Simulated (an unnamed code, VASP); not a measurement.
## RuS in two plane-wave programs

Aim: how closely do two programs agree when they are given the same cell, functional and k mesh? The cell is invented: As first built, before any earlier steps moved the atoms: it takes the ZrS structure with some of its atoms replaced by other elements, volume scaled by an estimate. It may not be a known or stable phase. The cell comes out of the VASP series on this material, whose earlier steps may have relaxed, scaled or displaced it; both programs get it as it stands.

Main program and level: unnamed code; plane waves, with VASP 6.6.1 beside it; band structure at r2SCAN.

## Step 1: The starting structure

It takes space group Fm-3m (No. 225, cubic). The conventional cell has a = 4.902 Å, b = 4.902 Å, c = 4.902 Å, α = 90.00°, β = 90.00°, γ = 90.00°. Ru has 6 S at 2.45 Å nearest. Nearest to S lie 6 Ru at 2.45 Å. As first built, before any earlier steps moved the atoms: sites of the ZrS structure (space group 225) filled with other elements, volume scaled by an estimate. Farther neighbours and most contacts between anions are not listed.

As a file:

```cif
data_structure
_symmetry_space_group_name_H-M 'Fm-3m'
_symmetry_Int_Tables_number 225
_cell_length_a 4.9017
_cell_length_b 4.9017
_cell_length_c 4.9017
_cell_angle_alpha 90.000
_cell_angle_beta 90.000
_cell_angle_gamma 90.000
_cell_volume 117.77
loop_
_atom_site_label
_atom_site_type_symbol
_atom_site_symmetry_multiplicity
_atom_site_Wyckoff_symbol
_atom_site_fract_x
_atom_site_fract_y
_atom_site_fract_z
_atom_site_occupancy
Ru1 Ru 4 a 0.00000 0.00000 0.00000 1
S1 S 4 b 0.50000 0.00000 0.00000 1
```

## Step 2: VASP: band structure, r2SCAN

Levels along a path test the potential and the projectors away from the mesh points.

Lines of VASP's logs that name or quote its potential files are left out.

Contents of INCAR:

```
SYSTEM = RuS
PREC = Accurate
ENCUT = 400
EDIFF = 1E-06
NELM = 100
ISMEAR = -1
SIGMA = 0.05
LREAL = .FALSE.
ALGO = Normal
METAGGA = R2SCAN
LASPH = .TRUE.
NBANDS = 22
LORBIT = 11
LWAVE = .FALSE.
LCHARG = .FALSE.
```

Contents of POSCAR:

```
RuS
1.0
    0.0000000000      2.4508609976      2.4508609976
    2.4508609976      0.0000000000      2.4508609976
    2.4508609976      2.4508609976      0.0000000000
Ru S
1 1
Direct
    0.0000000000      0.0000000000      0.0000000000
    0.5000000000      0.5000000000      0.5000000000
```

Contents of KPOINTS:

```
Automatic mesh
0
Gamma
7 7 7
0 0 0
```

Contents of KPOINTS_OPT:

```
Line mode
16
Line-mode
Reciprocal
  0.00000000   0.00000000   0.00000000 GAMMA
  0.50000000   0.00000000   0.50000000 X

  0.50000000   0.00000000   0.50000000 X
  0.50000000   0.25000000   0.75000000 W

  0.50000000   0.25000000   0.75000000 W
  0.37500000   0.37500000   0.75000000 K

  0.37500000   0.37500000   0.75000000 K
  0.00000000   0.00000000   0.00000000 GAMMA

  0.00000000   0.00000000   0.00000000 GAMMA
  0.50000000   0.50000000   0.50000000 L

  0.50000000   0.50000000   0.50000000 L
  0.62500000   0.25000000   0.62500000 U

  0.62500000   0.25000000   0.62500000 U
  0.50000000   0.25000000   0.75000000 W

  0.50000000   0.25000000   0.75000000 W
  0.50000000   0.50000000   0.50000000 L

  0.50000000   0.50000000   0.50000000 L
  0.37500000   0.37500000   0.75000000 K

  0.62500000   0.25000000   0.62500000 U
  0.50000000   0.00000000   0.50000000 X
```

The projector-augmented-wave data sets are Ru_pv and S (PBE family, release 64).

The run is started by

```bash
mpirun -np 1 vasp_std
```

Numbers of over 12 decimals in the logs are rounded to 6 here.

The log of the run:

```text
[banner, memory and clock lines left out]
running    1 mpi-ranks, on    1 nodes
 distrk:  each k-point on    1 cores,    1 groups
 distr:  one band on    1 cores,    1 groups

 POSCAR found type information on POSCAR RuS
 POSCAR found :  2 types and       2 ions
|                                                                             |
|               ----> ADVICE to this user running VASP <----                  |
|                                                                             |
|     You enforced a specific xc type in the INCAR file but a different       |
|     [... a line on the potential file left out ...]
|     I HOPE YOU KNOW WHAT YOU ARE DOING!                                     |
|                                                                             |

 LDA part: xc-table for (None), standard interpolation
 POSCAR, INCAR and KPOINTS ok, starting setup
 FFT: planning ... GRIDC
 FFT: planning ... GRID_SOFT
 FFT: planning ... GRID
 WAVECAR not read
 entering main loop
       N       E                     dE             d eps       ncg     rms          rms(c)
DAV:   1     0.117779812513E+03    0.11778E+03   -0.95255E+03   880   0.756E+02
DAV:   2    -0.350297975761E+02   -0.15281E+03   -0.14722E+03  1000   0.252E+02
DAV:   3    -0.390129130884E+02   -0.39831E+01   -0.39359E+01  1036   0.416E+01
DAV:   4    -0.390310417846E+02   -0.18129E-01   -0.18127E-01   998   0.317E+00
DAV:   5    -0.390311546965E+02   -0.11291E-03   -0.11291E-03  1076   0.243E-01    0.169E+01
DAV:   6    -0.330979281893E+02    0.59332E+01   -0.46558E+00   928   0.184E+01    0.780E+00
DAV:   7    -0.329490429593E+02    0.14889E+00   -0.31372E-01   982   0.572E+00    0.549E+00
DAV:   8    -0.329751337401E+02   -0.26091E-01   -0.28013E-02   994   0.126E+00    0.950E-01
DAV:   9    -0.329751604125E+02   -0.26672E-04   -0.42879E-03  1024   0.554E-01    0.236E-01
DAV:  10    -0.329755433412E+02   -0.38293E-03   -0.66296E-04   982   0.186E-01    0.755E-02
DAV:  11    -0.329755398379E+02    0.35034E-05   -0.40315E-05  1030   0.599E-02    0.259E-02
DAV:  12    -0.329755415131E+02   -0.16752E-05   -0.14970E-05  1006   0.317E-02    0.246E-02
DAV:  13    -0.329755416216E+02   -0.10847E-06   -0.25477E-07   608   0.404E-03
   1 F= -.32975542E+02 E0= -.32954650E+02  d E =-.417834E-01
 Start KPOINTS_OPT (optional k-point list driver)
k-point batch [1-20\160]
       N       E                     dE             ncg
DAV:   1     0.635811522954E+03   -0.80389E+04      888
DAV:   2    -0.246210820256E+04   -0.30979E+04     1042
DAV:   3    -0.253438324353E+04   -0.72275E+02      996
DAV:   4    -0.253470143758E+04   -0.31819E+00     1012
DAV:   5    -0.253470378248E+04   -0.23449E-02     1042
DAV:   6    -0.253470380762E+04   -0.25140E-04     1056
DAV:   7    -0.253470380790E+04   -0.28218E-06      852
[...]
k-point batch [141-160\160]
       N       E                     dE             ncg
DAV:   1     0.582724098805E+03   -0.14403E+05      904
DAV:   2    -0.248525471573E+04   -0.30680E+04     1006
DAV:   3    -0.256094237284E+04   -0.75688E+02     1066
DAV:   4    -0.256129874516E+04   -0.35637E+00      952
DAV:   5    -0.256130146605E+04   -0.27209E-02     1146
DAV:   6    -0.256130149517E+04   -0.29123E-04     1000
DAV:   7    -0.256130149550E+04   -0.32649E-06      968
```

From OUTCAR (step 2):

```text
ion  position               nearest neighbor table
   1  0.000  0.000  0.000-   2 2.45   2 2.45   2 2.45   2 2.45   2 2.45   2 2.45
   2  0.500  0.500  0.500-   1 2.45   1 2.45   1 2.45   1 2.45   1 2.45   1 2.45

  LATTYP: Found a face centered cubic cell.
 ALAT       =     4.9017219952

 Subroutine GETGRP returns: Found 48 space group operations
 (whereof 48 operations were pure point group operations)

The static configuration has the point symmetry O_h .

 Found     20 irreducible k-points:

   k-points           NKPTS =     20   k-points in BZ     NKDIM =     20   number of bands    NBANDS=     22

   dimension x,y,z NGX =    24 NGY =   24 NGZ =   24
   dimension x,y,z NGXF=    48 NGYF=   48 NGZF=   48

   ENCUT  =  400.0 eV  29.40 Ry    5.42 a.u.   5.65  5.65  5.65*2*pi/ulx,y,z

   NELECT =      20.0000    total number of electrons

 k-points in reciprocal lattice and weights: Automatic mesh
   0.00000000  0.00000000  0.00000000       0.003
   0.14285714  0.00000000  0.00000000       0.023
   0.28571429  0.00000000  0.00000000       0.023
   0.42857143  0.00000000  0.00000000       0.023
   0.14285714  0.14285714  0.00000000       0.017
   0.28571429  0.14285714  0.00000000       0.070
   0.42857143  0.14285714  0.00000000       0.070
  -0.42857143  0.14285714  0.00000000       0.070
  -0.28571429  0.14285714  0.00000000       0.070
[...]
-0.42857143  0.42857143  0.14285714       0.070
  -0.28571429  0.42857143  0.14285714       0.070

 average (electrostatic) potential at core
       1 -74.0785       2 -85.7017

 E-fermi :  10.1343

 k-point     1 :       0.0000    0.0000    0.0000
  band No.  band energies     occupation
    ...
      8       7.9455      2.00000
      9       7.9455      2.00000
     10       7.9455      2.00000
     11       7.9854      2.00000
     12       7.9854      2.00000
     13      15.2710      0.00000
     14      20.3635      0.00000
     15      21.4823      0.00000
     16      22.8519      0.00000
     17      22.8519      0.00000
    ...

 k-point     2 :       0.1429    0.0000    0.0000
  band No.  band energies     occupation
    ...
      8       7.9648      2.00000
      9       7.9648      2.00000
     10       8.7164      2.00000
     11      10.1188      1.15354
     12      10.1188      1.15346
     13      16.3601      0.00000
     14      20.3623      0.00000
     15      20.4091      0.00000
     16      22.2144      0.00000
     17      22.2144      0.00000
    ...

 k-point     3 :       0.2857    0.0000    0.0000
  band No.  band energies     occupation
    ...
      6       4.9064      2.00000
      7       4.9064      2.00000
      8       8.6535      2.00000
      9       8.6535      2.00000
     10       9.3514      2.00000
     11      12.4110      0.00000
     12      12.4110      0.00000
     13      16.4035      0.00000
     14      20.1100      0.00000
     15      20.1100      0.00000
    ...

  Total       -0.1764104     -0.1764104     -0.1764104      0.0000000     -0.0000000      0.0000000
  in kB       -9.5995000     -9.5995000     -9.5995000      0.0000000     -0.0000000      0.0000000
  external PRESSURE =      -9.5995000 kB  Pullay stress =       0.0000000 kB

  energy-cutoff  :      400.00
  volume of cell :       29.44
      direct lattice vectors                 reciprocal lattice vectors
     0.000000000  2.450860998  2.450860998    -0.204009938  0.204009938  0.204009938
     2.450860998  0.000000000  2.450860998     0.204009938 -0.204009938  0.204009938
     2.450860998  2.450860998  0.000000000     0.204009938  0.204009938 -0.204009938

 POSITION                                       TOTAL-FORCE (eV/Angst)
 -----------------------------------------------------------------------------------
      0.00000      0.00000      0.00000         0.000000      0.000000     -0.000000
      2.45086      2.45086      2.45086        -0.000000     -0.000000      0.000000
 -----------------------------------------------------------------------------------
    total drift:                                0.000000     -0.000000     -0.000000

  FREE ENERGIE OF THE ION-ELECTRON SYSTEM (eV)
  ---------------------------------------------------
  free  energy   TOTEN  =       -32.9755416216 eV

  energy  without entropy=      -32.9337582569  energy(sigma->0) =      -32.95464994

 total charge
# of ion       s       p       d       tot
------------------------------------------
    1        0.255   6.173   6.175  12.603
    2        1.302   2.381   0.000   3.683
--------------------------------------------------
tot          1.558   8.553   6.175  16.286

[... 3 further parts left out ...]
```

This run has no spin polarisation, although Ru can carry a moment. Spin-orbit coupling is off here; it would split degenerate levels.

## Step 3: unnamed code: band structure, r2SCAN

The unnamed code runs on its default PAW (the set named soft_2) files.

The same cell, functional, mesh and smearing now go to the unnamed code, which takes its cutoff from its data sets.

Contents of input.yaml:

```yaml
crystal:
  lattice:
    - [0.0, 2.4508609976, 2.4508609976]
    - [2.4508609976, 0.0, 2.4508609976]
    - [2.4508609976, 2.4508609976, 0.0]
  atoms:
    - { symbol: Ru, position: [0.0, 0.0, 0.0] }
    - { symbol: S, position: [0.5, 0.5, 0.5] }
hamiltonian:
  xc: r2scan
  pseudopotentials: { kind: paw }
kpoints:
  mp_grid: { grid: [7, 7, 7] }
  band_path:
    path:
      - [0.0, 0.0, 0.0]
      - [0.16667, 0.0, 0.16667]
      - [0.33333, 0.0, 0.33333]
      - [0.5, 0.0, 0.5]
      - [0.5, 0.08333, 0.58333]
      - [0.5, 0.18333, 0.68333]
      - [0.5, 0.25, 0.75]
      - [0.45, 0.3, 0.75]
      - [0.40833, 0.34167, 0.75]
      - [0.35, 0.35, 0.7]
      - [0.225, 0.225, 0.45]
      - [0.075, 0.075, 0.15]
      - [0.03333, 0.03333, 0.03333]
      - [0.23333, 0.23333, 0.23333]
      - [0.4, 0.4, 0.4]
      - [0.51667, 0.46667, 0.51667]
      - [0.55833, 0.38333, 0.55833]
      - [0.60833, 0.28333, 0.60833]
      - [0.60833, 0.25, 0.64167]
      - [0.55833, 0.25, 0.69167]
      - [0.51667, 0.25, 0.73333]
      - [0.5, 0.3, 0.7]
      - [0.5, 0.38333, 0.61667]
      - [0.5, 0.48333, 0.51667]
      - [0.475, 0.475, 0.55]
      - [0.425, 0.425, 0.65]
      - [0.38333, 0.38333, 0.73333]
      - [0.59167, 0.18333, 0.59167]
      - [0.55, 0.1, 0.55]
      - [0.5, 0.0, 0.5]
    npoints: 1
scf:
  occupations: { method: fermi_dirac, width: 0.05 }
  n_extra_bands: 7
output:
  forces: true
  stress: true
  eigenvalues: true
  write_density: true
  write_potential: true
  elf: true
  volumetric_format: npy
```

The run is started by

```bash
dft run input.yaml --threads 2 --pin off --max-ram 4608MiB --backend cpu --events-out ev --progress --plain --runs-dir out
```

The log of the run:

```text
scf.n_extra_bands = 7 over 11 filled bands (N_el = 22.0): the run solves 18 bands
Engine: dft, aarch64-unknown-linux-gnu
Pseudopotentials: kind: paw
Pseudopotential: Ru, paw, valence charge 16, recommended cutoff 500 eV (meta_gga), Ru.paw
Pseudopotential: S, paw, valence charge 6, recommended cutoff 500 eV (meta_gga), S.paw
Functional definition: r2SCAN
  parameter k0 = 0.174
  parameter k1 = 0.065
  parameter a1 = 4.9479
  exchange = r2scan_x(k0 = k0, k1 = k1, a1 = a1)
  correlation = r2scan_c
Crystal: 2 atoms, lattice volume = 29.443 Å³
Basis set: ecut = 500 eV, 725 PW (Γ), exchange–correlation on 108×108×108 points (64 copies of the dense FFT grid, shifted against one another)
Bands: 18, of which v1, the nominal top of the filled ones, is band 11 counted from 1 (10 counted from 0)
Symmetry: 48 space group operations
Space group: Fm-3m (ITA 225), of the structure as read, at distance tolerance 3.1e-5 Å
k-points: 20 of 343
Non-local potential: Ru, projectors of the file, l = 0: 3, l = 1: 2, l = 2: 2, l = 3: 1
Non-local potential: S, projectors of the file, l = 0: 2, l = 1: 2, l = 2: 2
PAW form: soft (Blöchl's): semilocal exchange-correlation on the pseudo side does not see the compensation charge
PAW frozen core: Ru, regenerated for the run's functional (the file was generated under x = pbe(κ = 0.804, μ = 0.219515), c = pbe(β = 0.066725))
PAW frozen core: S, regenerated for the run's functional (the file was generated under x = pbe(κ = 0.804, μ = 0.219515), c = pbe(β = 0.066725))
PAW one-centre angular grid: Ru, 590 points (default); XC on 160 Gauss nodes
PAW one-centre angular grid: S, 302 points (default); XC on 160 Gauss nodes
Initial density: superposition of atomic densities (neutral atoms: chi_scale 0, normalization atom), corrected by the library's trained network
Initial wavefunctions: pseudopotential atomic-orbital guess
Functional: x = r2scan, c = r2scan; τ floored in thin density (d = 2e-4 eV/Å³)
SCF iter   1: F=—  HF=-6796.018050 eV  |F-HF|=—  |Δ(HF+E_count)|=         —  Δρ=1.07e-2  dr2=1.13e-2  dr2_τ=5.74e-2  ethr=1.77e-3  ⟨swp⟩=5.3  Hψ=2007  notcnv=0  defer=10
preconditioner: auto → Kerker (q_TF=auto, 2.599 Å⁻¹)  [metal: Δε(μ)=0.047 eV  Ē_g=12.721 eV  σ=0.050 eV  W_gap=0.22  n_scr=14 (ndim 8)  ℏωp=25.6 eV  f_vac=0.000  D(μ)=4.87/eV (n_scr^D=64)]
SCF iter   2: F=—  HF=-6796.069128 eV  |F-HF|=—  |Δ(HF+E_count)|=   5.11e-2  Δρ=7.08e-3  dr2=3.96e-3  dr2_τ=3.92e-4  ethr=5.12e-5  ⟨swp⟩=2.0  Hψ=828  notcnv=0  defer=28
SCF iter   3: F=—  HF=-6796.071083 eV  |F-HF|=—  |Δ(HF+E_count)|=   1.95e-3  Δρ=2.38e-3  dr2=6.76e-4  dr2_τ=7.63e-5  ethr=1.80e-5  ⟨swp⟩=1.4  Hψ=402  notcnv=0  defer=28
SCF iter   4: F=—  HF=-6796.071321 eV  |F-HF|=—  |Δ(HF+E_count)|=   2.38e-4  Δρ=4.00e-4  dr2=4.12e-5  dr2_τ=9.69e-6  ethr=3.07e-6  ⟨swp⟩=2.5  Hψ=537  notcnv=0  defer=28
SCF iter   5: F=—  HF=-6796.071323 eV  |F-HF|=—  |Δ(HF+E_count)|=   2.08e-6  Δρ=1.01e-4  dr2=2.49e-6  dr2_τ=2.06e-7  ethr=1.87e-7  ⟨swp⟩=2.1  Hψ=479  notcnv=0  defer=28
SCF iter   6: F=-6796.071324 eV  HF=-6796.071324 eV  |F-HF|=2.81e-8  |Δ(HF+E_count)|=   7.29e-7  Δρ=2.03e-5  dr2=7.97e-8  dr2_τ=6.79e-9  ethr=4.55e-10  ⟨swp⟩=10.7  Hψ=2415  notcnv=0
SCF 1 converged in 6 iterations: F = -6796.071324 eV  dr2 = 7.97e-8
  greatest PAW one-centre occupation: 0.999 electrons in one spin orbital (limit 2), on the Ru atom at site 0 (counted from 0), in its partial waves of l = 1
NSCF: frozen V_eff on 30 k-points
SCF converged after 6 iterations
Free energy (F): -6796.071324 eV
Harris-Foulkes:  -6796.071324 eV  (|F-HF|=2.81e-8)
Internal energy: -6796.029834 eV  (E = F + TS)
E sigma→0 (E₀):  -6796.050579 eV
Entropy (-TS):   -0.041489 eV (-20.745 meV/atom)
Fermi energy:    15.909601 eV
--- Per-component energies (eV) ---
  E_band       = -130.416224
  E_kinetic    = 626.476078
  E_local      = -1757.114510  (includes V_loc(G=0)·N_el)
  E_nonlocal   = 375.990200
  E_hartree    = 599.404417
  E_xc         = -275.819197
  E_vxc        = -360.331083  (∫ρ·V_xc dr)
  E_paw        = -4090.776614  (= ΣΔE_a)
  E_vpaw       = -236.907760  (= ΣTr[D̂ρ^β])
  E_aug_tail   = 0.000094  (compensation charges beyond the density's cutoff)
  E_vtau       = 22.665995  (kinetic-family band-sum trace: ∫τ·v_τ [+ j·A + Jᵃ·Aᵃ] dr)
  E_ewald      = -2273.769580
  E_core_change = -0.420722  (= ΣΔE_core)
  E_smearing   = -0.041489  (= −TS)
  E_closure    = 0.000000  (closes the sum)
  Σ components = -6796.071324   (vs F -6796.071324, Δ=0.00e0)
--- Forces (eV/Å), atoms counted from 1 ---
  atom   1  Ru    -0.00000000     0.00000000    -0.00000000
  atom   2  S      0.00000000    -0.00000000    -0.00000000
  max |Σ_I F_I| component: 3.78e-30 eV/Å
--- Stress (GPa, compression-positive) ---
       -0.770514       0.000000      -0.000000
        0.000000      -0.770514       0.000000
        0.000000       0.000000      -0.770514
  P = ⅓ Tr σ = -0.7705 GPa (-7.705 kbar)
--- Band table (eV; the first three rows and the last of 20) ---
  k-point 0: bands = [... 7 lower, 13.4308, 13.7342, 13.7342, 13.7342, 13.7743, 13.7743, 21.0772, 27.2449, ... 3 higher]
  k-point 1: bands = [... 7 lower, 11.9478, 13.7433, 13.7433, 14.4972, 15.9020, 15.9020, 22.1643, 26.1163, ... 3 higher]
  k-point 2: bands = [... 7 lower, 10.6987, 14.4299, 14.4299, 15.1300, 18.1892, 18.1892, 22.1717, 25.7878, ... 3 higher]
  k-point 19: bands = [... 7 lower, 10.3725, 14.6344, 15.2186, 15.8255, 16.5703, 16.9994, 23.4101, 25.1246, ... 3 higher]
```

Wall time 3.1 s (2 threads of Arm Neoverse N1, shared host); peak memory 0.36 GiB.

## Step 4: Differences

Known differences besides the PAW data sets themselves: VASP keeps PBE cores, the unnamed code makes them for the functional; the data sets hold 22 valence electrons in the unnamed code (default PAW (the set named soft_2) files) and 20 in VASP; the cutoff is 500 eV in the unnamed code and 400 eV in VASP. Total energies have different zeros and are not compared.

Compared:

| quantity | unnamed code | VASP | difference |
| --- | --- | --- | --- |
| pressure (GPa) | -0.77 | -0.96 | +0.19 |

Levels from 3 eV below to 2 eV above the Fermi level differ by 6 meV r.m.s. and 14 meV at most; each VASP level is matched to the nearest of the unnamed code, which flatters the figure a little. The unnamed code's pressure holds a Pulay correction of 0.07 GPa; VASP's holds none.

## Step 5: Summary of results

| Property | Result |
| --- | --- |
| r.m.s. difference of levels near the Fermi level (band structure, r2SCAN) | 5.9 meV |

What this shows: The r.m.s. difference of levels near the Fermi level is 5.9 meV (band structure, r2SCAN), within the 80 meV picked in this series as the mark of a large difference. Differences of this kind measure data sets and numerical settings, not the functional's error against experiment.

[Lines on the potential files, build, host, timing and source positions are cut from VASP's logs without a mark.]

[Logs are printed without paths, hosts, clocks, repeated set-up lines and the standing remarks that a program may print on its own settings, such as how far it seeks lower states.]

[Hosts, paths, dates, database ids (printed as entryN), source tags and the programs' standing remarks are cut or masked in the printed files.]
